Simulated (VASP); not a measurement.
Elastic constants (GPa) of a crystal from PBEsol GGA, VASP's PBE PAW potentials (set 64) run with VASP, with the metal's 4f electrons frozen in the core and an 11×11×6 k-mesh:

```csv
,xx,yy,zz,yz,xz,xy
xx,101.8,30.1,23.2,0.0,0.0,0.0
yy,30.1,101.8,23.2,0.0,0.0,0.0
zz,23.2,23.2,96.7,0.0,0.0,0.0
yz,0.0,0.0,0.0,38.0,0.0,0.0
xz,0.0,0.0,0.0,0.0,38.0,0.0
xy,0.0,0.0,0.0,0.0,0.0,35.8
```

Finite-difference elastic constants of metals are sensitive to mesh and smearing; shear constants can be off by tens of GPa.

Problem. Work out the Voigt, Reuss and Hill moduli, Young's modulus and Poisson's ratio.

Solution. All eigenvalues are positive (smallest 35.8 GPa), so the crystal is stable. K_V = (C11+C22+C33+2(C12+C13+C23))/9 = (300.3 + 2×76.5)/9 = 50.4 GPa; G_V = (300.3 − 76.5 + 3×111.8)/15 = 37.3 GPa. From the compliances, K_R = 50.2 GPa and G_R = 37.2 GPa. Hill: K = 50.3 GPa, G = 37.3 GPa, E = 9KG/(3K+G) = 89.6 GPa, ν = (3K−2G)/(2(3K+G)) = 0.203. K/G = 1.35, below Pugh's 1.75; universal anisotropy A^U = 0.01.

Problem. With a density of 10.45 g/cm³, what are the mean sound speeds?

Solution. v_l = √((K+4G/3)/ρ) = 3.09 km/s and v_t = √(G/ρ) = 1.89 km/s. The crystal is Lu (hcp), hexagonal.

The compound is Lu in the hcp structure. It was relaxed first, which changed the volume by -6 % from the starting cell. The 4f shell was frozen in the core, so the volume and elastic constants are those of this approximation and may differ from a calculation with 4f electrons in the valence.
